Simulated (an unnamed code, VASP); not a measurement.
# MnB3Ir: VASP beside the unnamed code

```xyz
5
Lattice="3.7698 0.0000 0.0000 0.0000 3.7698 0.0000 0.0000 0.0000 3.7698" Properties=species:S:1:pos:R:3 pbc="T T T"
Mn    0.0000    0.0000    0.0000
B     0.0000    1.8849    1.8849
B     1.8849    1.8849    0.0000
B     1.8849    0.0000    1.8849
Ir    1.8849    1.8849    1.8849
```

Change from the starting cell: species swapped into the ZrBRh3 type (Pm-3m, No. 221).

Alike in both runs: task relaxation of cell and atoms; functional PBE; k mesh 4 × 4 × 4; occupations gaussian, width 0.1 eV; collinear spin.

|  | VASP | unnamed code |
| --- | --- | --- |
| version | VASP 6.6.1 | unnamed code |
| potentials or method | VASP PAW PBE potentials, release 64 (Mn_pv, B, Ir) | scalar-relativistic, plane waves, PAW |
| plane-wave cutoff (eV) | 600 | 420 |
| valence electrons in the cell | 31 | 41 |

```tsv
	VASP	unnamed code	unnamed code less VASP
gap on the k mesh at the Fermi level, each at its own relaxed structure (eV)	none	none	-
net moment per atom (μB)	0.83	0.83	0.000
size of the moment on the site where the two differ most (μB)	0.13	0.05	-0.083
relaxed volume (Å³/atom)	13.53	13.50	-0.026
relaxed cell length with the largest relative difference (Å)	4.074	4.072	-0.0026
energy change over the relaxation (meV/atom)	-387	-375	+11.7
```

Site moments also hang on the region over which each program counts them. A gap of «none» marks a metal or a gap that the smearing closes. The two sets of potentials don't hold the same shells in valence.

Caveats: the k mesh is coarse (spacing up to 0.42 Å⁻¹), so the values aren't converged; the volume moved by over 15 % (VASP); a cell with one magnetic atom can't hold antiferromagnetic order, which such compounds often take. The runs have no spin-orbit coupling, so splittings on Ir are missing.

How long it took:

- unnamed code: 10 s of wall time on 1 thread of an Intel Xeon 6975P-C (Granite Rapids), started by `dft run input.yaml --threads 1 --pin off --max-ram 2560MiB --backend cpu --events-out ev --progress --plain --runs-dir out`.

Each time is that of a single run on a shared host, so it is rough. The unnamed code's time covers its whole relaxation, of 7 steps. The unnamed code was a development build. These times show the scale of the cost.
